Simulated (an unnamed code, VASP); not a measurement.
# TeWS (2H-WSTe, 1 layer): VASP beside the unnamed code

One calculation is typed for both programs; each brings its own data sets. How far apart do they land? Of the first pair: The structure shown is the start of the unnamed-code relaxation below; VASP solves that cell, so the two are compared at the walk's first step.

Program: the unnamed code. Level of theory: plane waves, with VASP 6.6.1 beside it; PBE. Results are calculated unless marked as measured.

**1. Set-up**

The cell holds 3 atoms: 1 Te, 1 W and 1 S. Its edges and angles: a = 3.365 Å, b = 3.365 Å, c = 19.714 Å, α = 90.0°, β = 90.0°, γ = 120.0°. Vacuum lies along c.

**2. The unnamed code: relaxation, PBE**

The unnamed code runs on its default PAW (the set named soft_2) files.

The two programs are compared at the cell with which this relaxation starts, whose forces are those of its first step.

input.yaml

```yaml
crystal:
  lattice:
    - [3.365, 0.0, 0.0]
    - [-1.6825, 2.9141754837, 0.0]
    - [0.0, 0.0, 19.7136501912]
  atoms:
    - { symbol: Te, position: [0.3333333333, 0.6666666667, 0.4058101834] }
    - { symbol: W, position: [0.0, 0.0, 0.5121389816] }
    - { symbol: S, position: [0.3333333333, 0.6666666667, 0.5941898166] }
kpoints:
  mp_grid: { grid: [12, 12, 1] }
hamiltonian:
  xc: pbe
scf:
  occupations: { method: fermi_dirac, width: 0.05 }
  convergence: { dr2_threshold: 1.0e-08 }
efield:
  axis: 3
  dipole_correction: true
  ramp_position: 0.97
  ramp_width: 0.04
relax:
  f_tol: 0.01
  cell: { fix: [c, alpha, beta] }
output:
  write_potential: true
  write_density: true
  volumetric_format: npy
```

Started as:

```console
dft run input.yaml --threads 4 --pin off --max-ram 8192MiB --backend cpu --events-out ev --progress --plain --runs-dir out
```

Numbers of over 12 decimals in the logs are rounded to 6 here.

The program printed:

```text
Warning: relax.cell: scf.convergence.dr2_threshold = 1e-8 eV is looser than the 3e-10 eV advised for a relaxation that steers and ends on the stress (1e-10 eV for each atom of the cell: 3). What an SCF threshold leaves in a stress goes as its square root, and in the free energy as the threshold itself, and one threshold admits the most on a small cell: [figures from the program's tests cut] Set scf.convergence.dr2_threshold to 3e-10 eV or tighter. The threshold is an SCF's pass mark: one that does not reach it within its budget of iterations ends unconverged, or closes short of it on a stop that the run arms, and scf.convergence.dr2_threshold's page says what that costs each kind of run
Engine: dft, aarch64-unknown-linux-gnu
Pseudopotentials: kind: paw
Pseudopotential: Te, paw, valence charge 16, recommended cutoff 420 eV (normal), Te.paw
Pseudopotential: W, paw, valence charge 14, recommended cutoff 420 eV (normal), W.paw
Pseudopotential: S, paw, valence charge 6, recommended cutoff 420 eV (normal), S.paw
Functional definition: PBE
  parameter kappa = 0.804
  parameter beta = 0.066725
  exchange = pbe_x(kappa = kappa, mu = beta*pi^2/3)
  correlation = pbe_c(beta = beta)
Crystal: 3 atoms, lattice volume = 193.316 Å³
Basis set: ecut = 420 eV, 3821 PW (Γ), exchange–correlation on 48×48×270 points (8 copies of the dense FFT grid, shifted against one another)
Bands: 22, of which v1, the nominal top of the filled ones, is band 18 counted from 1 (17 counted from 0)
Symmetry: 6 space group operations
Space group: P3m1 (ITA 156), of the structure as read, at distance tolerance 5.8e-5 Å
k-points: 19 of 144 (time reversal used)
Non-local potential: Te, projectors of the file, l = 0: 2, l = 1: 2, l = 2: 2, l = 3: 2
Non-local potential: W, projectors of the file, l = 0: 3, l = 1: 2, l = 2: 2, l = 3: 1
Non-local potential: S, projectors of the file, l = 0: 2, l = 1: 2, l = 2: 2
PAW form: soft (Blöchl's): semilocal exchange-correlation on the pseudo side does not see the compensation charge
PAW one-centre angular grid: Te, 590 points (default); XC on 64 Gauss nodes
PAW one-centre angular grid: W, 590 points (default); XC on 64 Gauss nodes
PAW one-centre angular grid: S, 110 points (default); XC on 64 Gauss nodes
Initial density: superposition of atomic densities (neutral atoms: chi_scale 0, normalization atom), corrected by the library's trained network
Initial wavefunctions: pseudopotential atomic-orbital guess
Functional: x = pbe(κ = 0.804, μ = 0.219515), c = pbe(β = 0.066725)
SCF iter   1: F=—  HF=-18267.607471 eV  |F-HF|=—  |Δ(HF+E_count)|=         —  Δρ=3.61e-3  dr2=5.59e-2  ethr=1.77e-3  p=-0.077 e·Å  D=-7.25e-2 V/Å  ΔV_dip=1.43 eV  dr2_dipole=6.82e-3  V_vac-E_F(+/−)=5.46/4.03 eV  ⟨swp⟩=9.4  Hψ=2445  notcnv=0
efield: sawtooth ramp at fractional position 0.9700 (set: `efield.ramp_position`, or a place that a band, a saddle search or an elastic batch's reference lends), width 0.0400; the density the first Hamiltonian is built on has a dipole p = -0.077 e·Å; the dipole correction subtracts the counter field D = -7.25e-2 V/Å, which shifts the + side's vacuum level by +1.43 eV against the − side's; the planar-averaged density in the ramp window peaks in size at 3.5e-5 e/Å³
preconditioner: auto → none  [insulator: Δε(μ)=1.219 eV  Ē_g=7.304 eV  σ=0.050 eV  W_gap=1.00  n_scr=12 (ndim 8)  ℏωp=11.3 eV  f_vac=0.625  D(μ)=0.00/eV (n_scr^D=0)  ε∞_Penn≈3.4]
SCF iter   2: F=—  HF=-18267.721063 eV  |F-HF|=—  |Δ(HF+E_count)|=   1.14e-1  Δρ=7.20e-3  dr2=1.30e0  ethr=1.55e-4  p=-0.017 e·Å  D=-1.60e-2 V/Å  ΔV_dip=0.31 eV  dr2_dipole=4.03e-1  V_vac-E_F(+/−)=4.79/4.48 eV  ⟨swp⟩=4.6  Hψ=1179  notcnv=0
SCF iter   3: F=—  HF=-18267.610713 eV  |F-HF|=—  |Δ(HF+E_count)|=   1.10e-1  Δρ=1.96e-3  dr2=5.41e-2  ethr=1.55e-4  p=-0.094 e·Å  D=-8.82e-2 V/Å  ΔV_dip=1.74 eV  dr2_dipole=1.64e-2  V_vac-E_F(+/−)=5.44/3.70 eV  ⟨swp⟩=4.8  Hψ=998  notcnv=0
SCF iter   4: F=—  HF=-18267.607319 eV  |F-HF|=—  |Δ(HF+E_count)|=   3.39e-3  Δρ=8.39e-4  dr2=1.62e-3  ethr=1.50e-4  p=-0.082 e·Å  D=-7.66e-2 V/Å  ΔV_dip=1.51 eV  dr2_dipole=1.60e-4  V_vac-E_F(+/−)=5.36/3.85 eV  ⟨swp⟩=1.8  Hψ=601  notcnv=0
SCF iter   5: F=—  HF=-18267.608306 eV  |F-HF|=—  |Δ(HF+E_count)|=   9.88e-4  Δρ=7.17e-4  dr2=3.96e-3  ethr=4.51e-6  p=-0.080 e·Å  D=-7.48e-2 V/Å  ΔV_dip=1.47 eV  dr2_dipole=9.16e-5  V_vac-E_F(+/−)=5.27/3.79 eV  ⟨swp⟩=2.2  Hψ=592  notcnv=0
SCF iter   6: F=—  HF=-18267.607909 eV  |F-HF|=—  |Δ(HF+E_count)|=   3.97e-4  Δρ=1.51e-4  dr2=2.43e-5  ethr=4.51e-6  p=-0.082 e·Å  D=-7.67e-2 V/Å  ΔV_dip=1.51 eV  dr2_dipole=3.02e-7  V_vac-E_F(+/−)=5.31/3.80 eV  ⟨swp⟩=2.0  Hψ=550  notcnv=0
[...]
SCF 4 converged in 8 iterations: F = -18267.959165 eV  dr2 = 1.75e-9
relax step   4: F+E_penalty+E_count = -18267.95916500 eV  Δ(F+E_penalty+E_count) = -2.138e-3 eV  max|allowed force component| = 2.101e-2 eV/Å  Δτ_max = 0.0030 Å  P = -0.018 GPa  Ω = 193.414 Å³  energy of the carried Pulay correction = -6.037e-6 eV  fix = [c, alpha, beta]  reactions: c -0.052 GPa  (8 SCF iters, accepted)
[...]
relax step   5: F+E_penalty+E_count = -18267.95918695 eV  Δ(F+E_penalty+E_count) = -2.196e-5 eV  max|allowed force component| = 2.037e-3 eV/Å  Δτ_max = 0.0014 Å  P = +0.000 GPa  Ω = 193.487 Å³  energy of the carried Pulay correction = -1.050e-5 eV  fix = [c, alpha, beta]  reactions: c -0.006 GPa  (6 SCF iters, accepted)
[...]
relax step   6: F+E_penalty+E_count = -18267.95920342 eV  Δ(F+E_penalty+E_count) = -1.647e-5 eV  max|allowed force component| = 2.052e-3 eV/Å  Δτ_max = 0.0000 Å  P = +0.001 GPa  Ω = 193.487 Å³  fix = [c, alpha, beta]  reactions: c -0.005 GPa  stress off target by 4.27e-3 GPa on what of the cell is left free  SCF on the basis re-selected at this cell (its energy is not comparable with the rows above)  (4 SCF iters)
basis re-selected at this cell: Δ(F+E_penalty+E_count) = -1.647e-5 eV, ΔP = +0.001 GPa vs the last step (what re-selecting the basis moved, of the pressure what is left beyond the Pulay correction that the steps carried, after the strain that the cell walked since its last selection, with what the two solves' SCF thresholds leave and, on support functions, any second-order correction that the steps lacked; it is no m [...]
SCF converged after 4 iterations
Free energy (F): -18267.959203 eV
Harris-Foulkes:  -18267.959203 eV  (|F-HF|=8.22e-10)
Internal energy: -18267.959203 eV  (E = F + TS)
E sigma→0 (E₀):  -18267.959203 eV
Entropy (-TS):   -0.000000 eV (-0.000 meV/atom)
Fermi energy:    1.351483 eV
Dipole field:    D = -0.071801 V/Å  (p = -0.076775 e·Å, saw-weighted, corrected)
Work function:   Φ+ = 5.0925 eV   Φ− = 3.6770 eV
Levels:          The Fermi level and band energies are counted from a zero that moves with the ramp; work functions are not
--- Per-component energies (eV) ---
  E_band       = -812.664095
  E_kinetic    = 738.273850
  E_local      = -24565.462077  (includes V_loc(G=0)·N_el)
  E_nonlocal   = -280.582049
  E_hartree    = 12118.459764
  E_xc         = -488.391591
  E_vxc        = -430.502564  (∫ρ·V_xc dr)
  E_paw        = -13825.686953  (= ΣΔE_a)
  E_vpaw       = -510.845852  (= ΣTr[D̂ρ^β])
  E_aug_tail   = -0.000234  (compensation charges beyond the density's cutoff)
  E_efield     = 0.002756  (sawtooth field / dipole correction)
  E_vefield    = -0.465580  (∫n·V_field dr)
  E_ewald      = 8035.427331
  E_smearing   = -0.000000  (= −TS)
  E_closure    = 0.000000  (closes the sum)
  Σ components = -18267.959203   (vs F -18267.959203, Δ=0.00e0)
--- Forces (eV/Å), atoms counted from 1 ---
  atom   1  Te    -0.00000000    -0.00000000     0.00185647
  atom   2  W      0.00000000     0.00000000     0.00019294
  atom   3  S      0.00000000    -0.00000000    -0.00205315
  max |Σ_I F_I| component: 3.75e-6 eV/Å
--- Stress (GPa, compression-positive) ---
        0.004274       0.000000      -0.000000
        0.000000       0.004274      -0.000000
       -0.000000      -0.000000      -0.005471
  P = ⅓ Tr σ = 0.0010 GPa (0.010 kbar)
--- Band table (eV; the first three rows and the last of 19) ---
  k-point 0: bands = [... 14 lower, -1.9719, -0.2376, -0.2376, 0.7517, 3.3557, 3.3557, 4.3013, 4.3101]
  k-point 1: bands = [... 14 lower, -1.8465, -0.4369, -0.3355, 0.7034, 3.2384, 3.4274, 3.6911, 4.2059]
  k-point 2: bands = [... 14 lower, -1.9576, -0.9041, -0.4936, 0.4454, 2.7043, 3.3223, 3.3346, 4.2322]
  k-point 18: bands = [... 14 lower, -2.9641, -2.7354, -1.4761, 0.4231, 1.9681, 3.1318, 3.9759, 5.3925]
--- Relaxed structure (5 steps of the walk, 5 accepted, 1 SCFs on fresh bases) ---
  F+E_penalty+E_count = -18267.95920342 eV   max|allowed force component| = 2.052e-3 eV/Å   (the final SCF, on the basis selected at the relaxed cell)
  cell:  # Å, volume = 193.4866 Å³
    - [3.366484, 0.0, 0]
    - [-1.683242, 2.915461, 0]
    - [0, 0, 19.7136501912]
  atoms:
    - { symbol: Te, position: [0.333333, 0.666667, 0.414366] }
    - { symbol: W, position: [-3.4835300267606294e-19, -3.700743415524894e-17, 0.511336] }
    - { symbol: S, position: [0.333333, 0.666667, 0.586437] }
```

Run time: 11 s. Hardware: 4 threads of Arm Neoverse V2, shared host; peak memory 0.5 GiB.

**3. VASP: single point, PBE, start cell, pair 1**

The same cell, functional, mesh and smearing now go to VASP, with its own data sets.

Lines of VASP's logs that name or quote its potential files are left out.

INCAR

```
SYSTEM = TeWS
PREC = Accurate
ENCUT = 520
EDIFF = 1E-06
NELM = 120
ISMEAR = -1
SIGMA = 0.05
LREAL = .FALSE.
ALGO = Normal
GGA = PE
NBANDS = 15
LASPH = .TRUE.
LORBIT = 11
LWAVE = .FALSE.
LCHARG = .FALSE.
ISIF = 2
LDIPOL = .TRUE.
IDIPOL = 3
DIPOL = 0.5 0.5 0.505
LVHAR = .TRUE.
GGA_COMPAT = .FALSE.
EFERMI = MIDGAP
NELMDL = -8
```

POSCAR

```
TeWS
1.0
    3.3650000000      0.0000000000      0.0000000000
   -1.6825000000      2.9141750000      0.0000000000
    0.0000000000      0.0000000000     19.7136500000
Te W S
1 1 1
Direct
    0.3333334477      0.6666668954      0.4058101874
    0.0000001144      0.0000002287      0.5121390001
    0.3333334477      0.6666668954      0.5941898126
```

KPOINTS

```
Automatic mesh
0
Gamma
12 12 1
0 0 0
```

Potentials, in the order of the species: Te, W and S (PBE family, release 64).

Started as:

```console
mpirun -np 1 vasp_std
```

The program printed:

```text
[banner, memory and clock lines left out]
running    1 mpi-ranks, on    1 nodes
 distrk:  each k-point on    1 cores,    1 groups
 distr:  one band on    1 cores,    1 groups

 POSCAR found type information on POSCAR TeW S
 POSCAR found :  3 types and       3 ions
 LDA part: xc-table for (Slater+PW92), standard interpolation
 POSCAR, INCAR and KPOINTS ok, starting setup
 FFT: planning ... GRIDC
 FFT: planning ... GRID_SOFT
 FFT: planning ... GRID
 WAVECAR not read
 entering main loop
       N       E                     dE             d eps       ncg     rms          rms(c)
DAV:   1     0.109401411839E+03    0.10940E+03   -0.60618E+03   570   0.889E+02
DAV:   2    -0.100550945850E+02   -0.11946E+03   -0.11145E+03   920   0.165E+02
DAV:   3    -0.220899995374E+02   -0.12035E+02   -0.11894E+02   801   0.594E+01
DAV:   4    -0.223777617525E+02   -0.28776E+00   -0.28697E+00   742   0.113E+01
DAV:   5    -0.223851277294E+02   -0.73660E-02   -0.73653E-02   881   0.173E+00
DAV:   6    -0.223853654988E+02   -0.23777E-03   -0.23777E-03   834   0.266E-01
DAV:   7    -0.223853674776E+02   -0.19787E-05   -0.19787E-05   895   0.231E-02
DAV:   8    -0.223853675203E+02   -0.42716E-07   -0.42707E-07   643   0.303E-03    0.188E+01
DAV:   9    -0.212823022452E+02    0.11031E+01   -0.38802E+00   856   0.138E+01    0.823E+00
DAV:  10    -0.211855545548E+02    0.96748E-01   -0.21034E+00   797   0.102E+01    0.498E+00
DAV:  11    -0.210137435520E+02    0.17181E+00   -0.67355E-01   734   0.559E+00    0.902E-01
DAV:  12    -0.209999083046E+02    0.13835E-01   -0.10646E-01   808   0.227E+00    0.357E-01
DAV:  13    -0.209991676592E+02    0.74065E-03   -0.13766E-02   759   0.813E-01    0.450E-01
DAV:  14    -0.209991442269E+02    0.23432E-04   -0.14990E-03   788   0.235E-01    0.391E-01
[...]
DAV:  22    -0.209982031333E+02   -0.12776E-04   -0.19674E-06   645   0.681E-03    0.749E-03
DAV:  23    -0.209982135553E+02   -0.10422E-04   -0.10149E-06   609   0.557E-03    0.227E-03
DAV:  24    -0.209982193037E+02   -0.57484E-05   -0.14892E-06   659   0.479E-03    0.734E-03
DAV:  25    -0.209982252175E+02   -0.59138E-05   -0.12328E-07   607   0.197E-03    0.446E-03
DAV:  26    -0.209982314834E+02   -0.62659E-05   -0.25505E-07   607   0.225E-03    0.913E-04
DAV:  27    -0.209982347217E+02   -0.32382E-05   -0.13875E-07   593   0.132E-03    0.985E-04
DAV:  28    -0.209982367687E+02   -0.20470E-05   -0.71762E-08   572   0.908E-04    0.131E-03
DAV:  29    -0.209982372399E+02   -0.47120E-06   -0.11037E-08   600   0.491E-04
   1 F= -.20998237E+02 E0= -.20998236E+02  d E =-.148267E-05
```

Hardware: 1 MPI rank of Intel Xeon Platinum 8259CL at 2.50GHz (Skylake/Cascade Lake), shared host.

Parts of OUTCAR (step 3):

```text
ion  position               nearest neighbor table
   1  0.333  0.667  0.406-   2 2.86   2 2.86   2 2.86
   2  0.000  0.000  0.512-   3 2.53   3 2.53   3 2.53   1 2.86   1 2.86   1 2.86
   3  0.333  0.667  0.594-   2 2.53   2 2.53   2 2.53

  LATTYP: Found a hexagonal cell.
 ALAT       =     3.3650000000
 C/A-ratio  =     5.8584398217

 Subroutine GETGRP returns: Found  6 space group operations
 (whereof  6 operations were pure point group operations)

The static configuration has the point symmetry C_3v.

 Found     19 irreducible k-points:

   k-points           NKPTS =     19   k-points in BZ     NKDIM =     19   number of bands    NBANDS=     15

   dimension x,y,z NGX =    28 NGY =   28 NGZ =  150
   dimension x,y,z NGXF=    56 NGYF=   56 NGZF=  300

   ENCUT  =  520.0 eV  38.22 Ry    6.18 a.u.   6.26  6.26 36.65*2*pi/ulx,y,z

   NELECT =      18.0000    total number of electrons

 k-points in reciprocal lattice and weights: Automatic mesh
   0.00000000  0.00000000  0.00000000       0.007
   0.08333333  0.00000000  0.00000000       0.042
   0.16666667  0.00000000  0.00000000       0.042
   0.25000000  0.00000000  0.00000000       0.042
   0.33333333 -0.00000000  0.00000000       0.042
   0.41666667  0.00000000  0.00000000       0.042
   0.50000000  0.00000000  0.00000000       0.021
   0.08333333  0.08333333  0.00000000       0.042
   0.16666667  0.08333333  0.00000000       0.083
[...]
0.33333333  0.25000000  0.00000000       0.083
   0.33333333  0.33333333  0.00000000       0.014

 dipolmoment           0.000000      0.000000      0.081213 electrons x Angstroem

 average (electrostatic) potential at core
       1 -95.5824       2 -47.1347       3 -92.5917

 E-fermi :  -0.7138

 k-point     1 :       0.0000    0.0000    0.0000
  band No.  band energies     occupation
    ...
      5      -3.2837      2.00000
      6      -3.2837      2.00000
      7      -1.5193      2.00000
      8      -1.5193      2.00000
      9      -1.4295      2.00000
     10       1.3620      0.00000
     11       1.3621      0.00000
     12       2.2436      0.00000
     13       2.3572      0.00000
     14       2.3572      0.00000
    ...

 k-point     2 :       0.0833    0.0000    0.0000
  band No.  band energies     occupation
    ...
      5      -3.4131      2.00000
      6      -3.2554      2.00000
      7      -1.7959      2.00000
      8      -1.5992      2.00000
      9      -1.3895      2.00000
     10       1.2137      0.00000
     11       1.3965      0.00000
     12       1.6872      0.00000
     13       2.2590      0.00000
     14       2.4652      0.00000
    ...

 k-point     3 :       0.1667    0.0000    0.0000
  band No.  band energies     occupation
    ...
      5      -3.6438      2.00000
      6      -3.2353      2.00000
      7      -2.4308      2.00000
      8      -1.7079      2.00000
      9      -1.5481      2.00000
     10       0.5566      0.00000
     11       1.2994      0.00000
     12       1.3032      0.00000
     13       2.2042      0.00000
     14       2.8271      0.00000
    ...

  Total       -2.8546524     -2.8546515     -7.8391839     -0.0000000      0.0000000      0.0000000
  in kB      -23.6589836    -23.6589757    -64.9701243     -0.0000000      0.0000000      0.0000000
  external PRESSURE =     -37.4293612 kB  Pullay stress =       0.0000000 kB

  energy-cutoff  :      520.00
  volume of cell :      193.32
      direct lattice vectors                 reciprocal lattice vectors
     3.365000000  0.000000000  0.000000000     0.297176820  0.171575146  0.000000000
    -1.682500000  2.914175000  0.000000000     0.000000000  0.343150291  0.000000000
     0.000000000  0.000000000 19.713650000     0.000000000  0.000000000  0.050726273

 POSITION                                       TOTAL-FORCE (eV/Angst)
 -----------------------------------------------------------------------------------
      0.00000      1.94278      8.00000        -0.000000     -0.000000      2.111479
      0.00000      0.00000     10.09613        -0.000000     -0.000000     -0.010516
      0.00000      1.94278     11.71365         0.000000      0.000000     -2.100963
 -----------------------------------------------------------------------------------
    total drift:                               -0.000000     -0.000570     -0.000319

  FREE ENERGIE OF THE ION-ELECTRON SYSTEM (eV)
  ---------------------------------------------------
  free  energy   TOTEN  =       -20.9982372399 eV

  energy  without entropy=      -20.9982357572  energy(sigma->0) =      -20.99823650

 vacuum level on the upper side and lower side of the slab         4.594         3.096

 total charge
# of ion       s       p       d       tot
------------------------------------------
    1        1.388   1.940   0.059   3.387
    2        0.480   0.499   3.946   4.925
    3        1.359   2.280   0.000   3.638
--------------------------------------------------
tot          3.227   4.718   4.005  11.951

[... 3 further parts left out ...]
```

This run has no spin polarisation, so a moment on W, if there is one, isn't seen. The data set W keeps the semicore shell frozen, which is cheaper and a little less accurate.

[end of part 1 of 2]

[Lines on the potential files, build, host, timing and source positions are cut from VASP's logs without a mark.]

[Logs are printed without paths, hosts, clocks, repeated set-up lines and the standing remarks that a program may print on its own settings, such as how far it seeks lower states.]

[Hosts, paths, dates, database ids (printed as entryN), source tags and the programs' standing remarks are cut or masked in the printed files.]

[VASP runs that did not converge can be left out without a line of their own.]
